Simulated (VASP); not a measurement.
Consider the following.

```yaml
crystal:
  lattice:
    - [-3.01005, 2.95962, 3.01523]
    - [3.01005, -2.95962, 3.01523]
    - [3.01005, 2.95962, -3.01523]
  atoms:
    - { symbol: Cs, position: [0.00000, 0.00000, 0.00000] }
```
Cell charge -0.02.

All values below come from PBE GGA, VASP's PBE PAW potentials (set 64) (plane waves; VASP). Settings: NELECT = 9.02, 400 eV cut-off, 8×8×8 Γ-centred mesh, Gaussian smearing of 0.050 eV, potentials Cs_sv.

The cell is charged, with a uniform compensating background.

Task: What does the run give for the energy per atom (σ→0)?

Result: 
```json
{
 "energy per atom (σ→0)": "-0.825 eV/atom"
}
```

Only differences to runs with the same potentials and settings are physical.

The compound is Cs in the bcc structure. The cell was not relaxed at this level, and the lattice is slightly strained from cubic to body-centred orthorhombic. The run is one of a series of settings (ISMEAR = 0, NELECT = 9.02, SIGMA = 0.05 against the base run), some of them coarse on purpose.
